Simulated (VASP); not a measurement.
Take GeO2 (rutile), against free atoms with fixed spin and no zero-point term, in VASP with PAW potentials, and its cohesive energy.

### Question
One run gives 6.16 eV/atom. Which level is it?
(A) LDA
(B) PBE
(C) PBEsol

### Answer
A, LDA.  The others give 5.37 (PBEsol), 4.89 (PBE).

Only levels that ran to the end are used. Left out are those held back, those with too coarse a band path, GW runs whose mesh misses a band edge, hybrids' fits of cells that aren't cubic and levels without matching references; a question may draw on a part of the rest.
